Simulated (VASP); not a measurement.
A 71-atom supercell of ZnO (wurtzite) holds Al on the Zn site with a neighbouring O vacancy in charge state +1. It is relaxed twice, with the total moment held at 0 and at 2 μB. Level of theory: PBE GGA, VASP's PBE PAW potentials (set 64) (plane waves; VASP). Numerical set-up: PREC = Normal, LREAL = Auto, ISYM = 0, NELECT = 632.0, EDIFF = 1E-5, 400 eV cut-off, 1×1×1 Γ-centred mesh, Gaussian smearing of 0.050 eV, potentials Zn O Al.

The cell is charged, with a uniform compensating background. The supercell is sampled at Γ alone, which is coarse: total energies, pressure and levels can be off, energies of defects by several tenths of an eV.

**Question.** Which spin state lies lower, and by how much?

**Answer.** The state with 0 μB lies lower, by 1.34 eV.

The cell is a supercell with a defect, built from ZnO (wurtzite).
